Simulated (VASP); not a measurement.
# O on Cu(111): binding against coverage, part 7 of 9

Aim: adsorption energy and work function of O on Cu(111) from low coverage to a full layer.

VASP 6.6.1, plane waves and PAW; the level of theory is named at each step.

So far. Step 15 (The vacuum level with the adsorbate, coverage 3/4 …): The vacuum level lies 7.58 eV above the Fermi level at the upper face; the two faces differ by 2.75 eV, the step that the slab's dipole of 0.347 e·Å makes.

## Step 16: Relaxing the slab, cell 3 x 3, k-mesh 6×6×1

This step: PBE; plane waves and PAW (Cu) (VASP 6.6.1).

System of this step: Cu(111). The cell holds 27 atoms: 27 Cu. Cell: a = 7.713 Å, b = 7.713 Å, c = 19.198 Å, α = 90.0°, β = 90.0°, γ = 60.0°. It derives from Cu. 3 layers of fcc Cu, cut at this functional's lattice. Vacuum lies along c.

INCAR reads:

```
SYSTEM = Cu
PREC = Normal
ENCUT = 440
EDIFF = 1E-05
NELM = 120
ISMEAR = 1
SIGMA = 0.15
LREAL = Auto
ALGO = Fast
GGA = PE
NBANDS = 176
LASPH = .TRUE.
LORBIT = 11
LWAVE = .FALSE.
LCHARG = .FALSE.
KPAR = 4
NCORE = 2
IBRION = 2
NSW = 30
ISIF = 2
EDIFFG = -0.03
POTIM = 0.4
MAXMIX = 40
IDIPOL = 3
LDIPOL = .TRUE.
DIPOL = 0.5 0.5 0.5
```

POSCAR reads:

```
Cu
1.0
    7.7130584664      0.0000000000      0.0000000000
    3.8565292332      6.6797045728      0.0000000000
    0.0000000000      0.0000000000     19.1984572442
Cu
27
Selective dynamics
Direct
    0.1111111100      0.1111111100      0.3906563900  F F F
    0.4444444400      0.1111111100      0.3906563900  F F F
    0.7777777800      0.1111111100      0.3906563900  F F F
    0.1111111100      0.4444444400      0.3906563900  F F F
    0.4444444400      0.4444444400      0.3906563900  F F F
    0.7777777800      0.4444444400      0.3906563900  F F F
    0.1111111100      0.7777777800      0.3906563900  F F F
    0.4444444400      0.7777777800      0.3906563900  F F F
    0.7777777800      0.7777777800      0.3906563900  F F F
    0.8888888900      0.2222222200      0.5000000000  T T T
    0.2222222200      0.2222222200      0.5000000000  T T T
    0.5555555600      0.2222222200      0.5000000000  T T T
    0.8888888900      0.5555555600      0.5000000000  T T T
    0.2222222200      0.5555555600      0.5000000000  T T T
    0.5555555600      0.5555555600      0.5000000000  T T T
    0.8888888900      0.8888888900      0.5000000000  T T T
    0.2222222200      0.8888888900      0.5000000000  T T T
    0.5555555600      0.8888888900      0.5000000000  T T T
    0.0000000000      0.0000000000      0.6093436100  T T T
    0.3333333300      0.0000000000      0.6093436100  T T T
    0.6666666700      0.0000000000      0.6093436100  T T T
    0.0000000000      0.3333333300      0.6093436100  T T T
    0.3333333300      0.3333333300      0.6093436100  T T T
    0.6666666700      0.3333333300      0.6093436100  T T T
    0.0000000000      0.6666666700      0.6093436100  T T T
    0.3333333300      0.6666666700      0.6093436100  T T T
    0.6666666700      0.6666666700      0.6093436100  T T T
```

KPOINTS reads:

```
Automatic mesh
0
Gamma
6 6 1
0 0 0
```

The projector-augmented-wave data sets are Cu (PBE family, release 64).

Started as:

```bash
$ mpirun -np 8 vasp_std
```

What it wrote:

```text
[banner, memory and clock lines left out]
running    8 mpi-ranks, on    1 nodes
[...]
LDA part: xc-table for (Slater+PW92), standard interpolation
 POSCAR, INCAR and KPOINTS ok, starting setup
[...]
entering main loop
       N       E                     dE             d eps       ncg     rms          rms(c)
DAV:   1     0.263888987130E+04    0.26389E+04   -0.11320E+05  2464   0.179E+03
DAV:   2     0.214366036524E+03   -0.24245E+04   -0.23523E+04  2464   0.421E+02
DAV:   3    -0.951335865799E+02   -0.30950E+03   -0.28615E+03  2544   0.202E+02
DAV:   4    -0.112653655477E+03   -0.17520E+02   -0.16935E+02  2656   0.640E+01
[...]
RMM:  22    -0.920873188722E+02   -0.81409E-04   -0.91101E-06  1422   0.111E-02    0.344E-03
RMM:  23    -0.920873440644E+02   -0.25192E-04   -0.70297E-06  1411   0.149E-02    0.395E-03
RMM:  24    -0.920873486763E+02   -0.46119E-05   -0.41977E-06  1376   0.130E-02
   1 F= -.92087349E+02 E0= -.92063019E+02  d E =-.920873E+02
[... from here on, the cycles between the ionic steps are left out ...]
   2 F= -.92092554E+02 E0= -.92068330E+02  d E =-.520521E-02
   3 F= -.92103967E+02 E0= -.92080028E+02  d E =-.166183E-01
   4 F= -.92103916E+02 E0= -.92080832E+02  d E =-.165677E-01
   5 F= -.92108111E+02 E0= -.92084573E+02  d E =-.207622E-01
   6 F= -.92114031E+02 E0= -.92090628E+02  d E =-.592036E-02
   7 F= -.92124566E+02 E0= -.92101710E+02  d E =-.164546E-01
[...]
reached required accuracy - stopping structural energy minimisation
```

Wall time 7.6 min (8 MPI ranks of AMD EPYC 7R43, shared host); peak memory 4.3 GiB; 61 min of CPU time.

OUTCAR, selected parts (step 16):

```text
  Total       -8.2708915     -8.2708915     -0.3895022     -0.0000000      0.0000000     -0.0000000
  in kB      -13.3971586    -13.3971586     -0.6309142     -0.0000000      0.0000000     -0.0000000
  external PRESSURE =      -9.1417438 kB  Pullay stress =       0.0000000 kB

 POSITION                                       TOTAL-FORCE (eV/Angst)
 -----------------------------------------------------------------------------------
      1.28551      0.74219      7.50000        -0.000000      0.000000      0.031092
      3.85653      0.74219      7.50000        -0.000000      0.000000      0.031092
      6.42755      0.74219      7.50000        -0.000000      0.000000      0.031092
      2.57102      2.96876      7.50000        -0.000000      0.000000      0.031092
      5.14204      2.96876      7.50000        -0.000000      0.000000      0.031092
      7.71306      2.96876      7.50000        -0.000000      0.000000      0.031092
      3.85653      5.19533      7.50000        -0.000000      0.000000      0.031092
      6.42755      5.19533      7.50000        -0.000000     -0.000000      0.031092
      8.99857      5.19533      7.50000        -0.000000      0.000000      0.031092
      7.71306      1.48438      9.57419         0.000000     -0.000000     -0.029626
      2.57102      1.48438      9.57419         0.000000     -0.000000     -0.029626
      5.14204      1.48438      9.57419         0.000000     -0.000000     -0.029626
      8.99857      3.71095      9.57419        -0.000000     -0.000000     -0.029626
      3.85653      3.71095      9.57419        -0.000000     -0.000000     -0.029626
[...]
-----------------------------------------------------------------------------------
    total drift:                                0.000004      0.000002      0.086126

  FREE ENERGIE OF THE ION-ELECTRON SYSTEM (eV)
  ---------------------------------------------------
  free  energy   TOTEN  =       -92.1245655318 eV

  energy  without entropy=      -92.0559983371  energy(sigma->0) =      -92.10170980

[... 1 part as in an earlier step ...]

[... 3 further parts left out ...]
[key lines of the parts left out:]
E-fermi :  -0.6798
```

The steps of the relaxation:

| step | energy less that of the first step (eV) | largest force (eV/Å) |
| --- | --- | --- |
| 1 | 0.0000 | 0.1260 |
| 2 | -0.0052 | 0.1080 |
| 3 | -0.0166 | 0.0649 |
| 4 | -0.0166 | 0.1785 |
| 5 | -0.0208 | 0.1154 |
| 6 | -0.0267 | 0.0963 |
| 7 | -0.0372 | 0.0296 |

The atoms that moved most (Å):

| atom | dx | dy | dz | length |
| --- | --- | --- | --- | --- |
| Cu25 | 0.000 | 0.000 | -0.056 | 0.056 |
| Cu26 | 0.000 | 0.000 | -0.056 | 0.056 |
| Cu24 | 0.000 | 0.000 | -0.056 | 0.056 |
| Cu23 | 0.000 | 0.000 | -0.056 | 0.056 |
| Cu21 | 0.000 | 0.000 | -0.056 | 0.056 |
| Cu22 | 0.000 | 0.000 | -0.056 | 0.056 |
| Cu19 | 0.000 | 0.000 | -0.056 | 0.056 |
| Cu27 | 0.000 | 0.000 | -0.056 | 0.056 |

Final coordinates:

```
Cu
1.0
     7.71306    0.00000    0.00000
     3.85653    6.67970    0.00000
     0.00000    0.00000   19.19846
Cu
27
Cartesian
  1.2855 0.7422 7.5000
  3.8565 0.7422 7.5000
  6.4275 0.7422 7.5000
  2.5710 2.9688 7.5000
  5.1420 2.9688 7.5000
  7.7131 2.9688 7.5000
  3.8565 5.1953 7.5000
  6.4275 5.1953 7.5000
  8.9986 5.1953 7.5000
  7.7131 1.4844 9.5742
  2.5710 1.4844 9.5742
  5.1420 1.4844 9.5742
  8.9986 3.7109 9.5742
  3.8565 3.7109 9.5742
  6.4275 3.7109 9.5742
  10.2841 5.9375 9.5742
  5.1420 5.9375 9.5742
  7.7131 5.9375 9.5742
  0.0000 0.0000 11.6424
  2.5710 0.0000 11.6424
  5.1420 0.0000 11.6424
  1.2855 2.2266 11.6424
  3.8565 2.2266 11.6424
  6.4275 2.2266 11.6424
  2.5710 4.4531 11.6424
  5.1420 4.4531 11.6424
  7.7131 4.4531 11.6424
```

The run ended after 7 ionic steps, 0.037 eV below its first step, once the forces on the free atoms met EDIFFG = -0.03.

## Step 17: The vacuum level, cell 3 x 3, k-mesh 6×6×1

INCAR reads:

```
SYSTEM = Cu
PREC = Normal
ENCUT = 440
EDIFF = 1E-06
NELM = 120
ISMEAR = 1
SIGMA = 0.15
LREAL = Auto
ALGO = Fast
GGA = PE
NBANDS = 176
LASPH = .TRUE.
LORBIT = 11
LWAVE = .FALSE.
LCHARG = .FALSE.
KPAR = 4
NCORE = 2
IDIPOL = 3
LDIPOL = .TRUE.
DIPOL = 0.5 0.5 0.499
LVHAR = .TRUE.
LVACPOTAV = .TRUE.
```

POSCAR reads:

```
Cu
1.0
    7.7130584664      0.0000000000      0.0000000000
    3.8565292332      6.6797045728      0.0000000000
    0.0000000000      0.0000000000     19.1984572442
Cu
27
Selective dynamics
Direct
    0.1111111100      0.1111111100      0.3906563900  F F F
    0.4444444400      0.1111111100      0.3906563900  F F F
    0.7777777800      0.1111111100      0.3906563900  F F F
    0.1111111100      0.4444444400      0.3906563900  F F F
    0.4444444400      0.4444444400      0.3906563900  F F F
    0.7777777800      0.4444444400      0.3906563900  F F F
    0.1111111100      0.7777777800      0.3906563900  F F F
    0.4444444400      0.7777777800      0.3906563900  F F F
    0.7777777800      0.7777777800      0.3906563900  F F F
    0.8888888900      0.2222222200      0.4986957559  T T T
    0.2222222200      0.2222222200      0.4986957559  T T T
    0.5555555600      0.2222222200      0.4986957559  T T T
    0.8888888900      0.5555555600      0.4986957559  T T T
    0.2222222200      0.5555555600      0.4986957559  T T T
    0.5555555600      0.5555555600      0.4986957559  T T T
    0.8888888900      0.8888888900      0.4986957559  T T T
    0.2222222200      0.8888888900      0.4986957559  T T T
    0.5555555600      0.8888888900      0.4986957559  T T T
    0.0000000000      0.0000000000      0.6064229246  T T T
    0.3333333300      0.0000000000      0.6064229246  T T T
    0.6666666700      0.0000000000      0.6064229246  T T T
    0.0000000000      0.3333333300      0.6064229246  T T T
    0.3333333300      0.3333333300      0.6064229246  T T T
    0.6666666700      0.3333333300      0.6064229246  T T T
    0.0000000000      0.6666666700      0.6064229246  T T T
    0.3333333300      0.6666666700      0.6064229246  T T T
    0.6666666700      0.6666666700      0.6064229246  T T T
```

KPOINTS is that of step 16.

Started as:

```bash
$ mpirun -np 8 vasp_std
```

What it wrote:

```text
[... set-up lines as in an earlier step ...]
 entering main loop
       N       E                     dE             d eps       ncg     rms          rms(c)
DAV:   1     0.264442256229E+04    0.26444E+04   -0.11329E+05  2464   0.179E+03
DAV:   2     0.216083868658E+03   -0.24283E+04   -0.23561E+04  2464   0.421E+02
DAV:   3    -0.949362857842E+02   -0.31102E+03   -0.28772E+03  2576   0.203E+02
DAV:   4    -0.112797130114E+03   -0.17861E+02   -0.17293E+02  2672   0.649E+01
[...]
RMM:  23    -0.921245032289E+02   -0.11563E-04   -0.41221E-06  1909   0.111E-02    0.109E-03
RMM:  24    -0.921245072359E+02   -0.40070E-05   -0.14482E-06  1635   0.330E-03    0.420E-04
RMM:  25    -0.921245073401E+02   -0.10423E-06   -0.29064E-07  1484   0.284E-03
 [... a notice as in an earlier step ...]

   1 F= -.92124507E+02 E0= -.92101673E+02  d E =-.685015E-01
```

It took 2.7 min on 8 MPI ranks; peak memory 3.7 GiB.

OUTCAR, selected parts (step 17):

```text
  Total      -10.2902208    -10.2902208     -2.3427205     -0.0000000      0.0000000      0.0000000
  in kB      -16.6680604    -16.6680604     -3.7947297     -0.0000000      0.0000000      0.0000000
  external PRESSURE =     -12.3769502 kB  Pullay stress =       0.0000000 kB

 POSITION                                       TOTAL-FORCE (eV/Angst)
 -----------------------------------------------------------------------------------
      1.28551      0.74219      7.50000        -0.000000     -0.000000      0.032103
      3.85653      0.74219      7.50000         0.000000      0.000000      0.032103
      6.42755      0.74219      7.50000        -0.000000      0.000000      0.032103
      2.57102      2.96876      7.50000        -0.000000      0.000000      0.032103
      5.14204      2.96876      7.50000         0.000000     -0.000000      0.032103
      7.71306      2.96876      7.50000         0.000000     -0.000000      0.032103
      3.85653      5.19533      7.50000        -0.000000     -0.000000      0.032103
      6.42755      5.19533      7.50000         0.000000     -0.000000      0.032103
      8.99857      5.19533      7.50000         0.000000     -0.000000      0.032103
      7.71306      1.48438      9.57419         0.000000     -0.000000     -0.031407
      2.57102      1.48438      9.57419        -0.000000      0.000000     -0.031407
      5.14204      1.48438      9.57419         0.000000      0.000000     -0.031407
      8.99857      3.71095      9.57419         0.000000      0.000000     -0.031407
      3.85653      3.71095      9.57419         0.000000     -0.000000     -0.031407
[...]
-----------------------------------------------------------------------------------
    total drift:                                0.000001      0.000001      0.070554

  FREE ENERGIE OF THE ION-ELECTRON SYSTEM (eV)
  ---------------------------------------------------
  free  energy   TOTEN  =       -92.1245073401 eV

  energy  without entropy=      -92.0560057998  energy(sigma->0) =      -92.10167349

[... 2 parts as in an earlier step ...]

[... 1 further part left out ...]
[key lines of the parts left out:]
E-fermi :  -0.6799
```

Zero at the Fermi level. The planar average of the electrostatic potential by height:

height (Å), planar average of the electrostatic potential (eV) and a bar from the least value:
```
        0        4.7 ##############################
        1        4.7 ##############################
        2        4.7 ##############################
        3        4.7 ##############################
        4        4.7 ##############################
        5        4.6 ##############################
        6        3.8 ############################
        7       -8.0 ######
        8       -8.0 ######
        9       -6.6 #########
       10       -9.9 ##
       11       -4.9 ############
       12      -11.1 
       13        3.4 ############################
       14        4.6 ##############################
       15        4.7 ##############################
       16        4.7 ##############################
       17        4.7 ##############################
       18        4.7 ##############################
       19        4.7 ##############################
```

The vacuum level lies 4.70 eV above the Fermi level at the upper face; both faces agree, as the slab has next to no dipole.

The program found no field-free point at its default tolerance, but its printed level agrees with the flat part of the planar average.

[end of part 7 of 9]

[Lines on the potential files, build, host, timing and source positions are cut from VASP's logs without a mark.]

[Logs are printed without paths, hosts, clocks, repeated set-up lines and the standing remarks that a program may print on its own settings, such as how far it seeks lower states.]

[Hosts, paths, dates, database ids (printed as entryN), source tags and the programs' standing remarks are cut or masked in the printed files.]

[Runs that stopped without an error message from VASP are left out.]

[In band tables of VASP the shares of atoms and orbitals are scaled to a sum of 1 inside the atoms' spheres.]
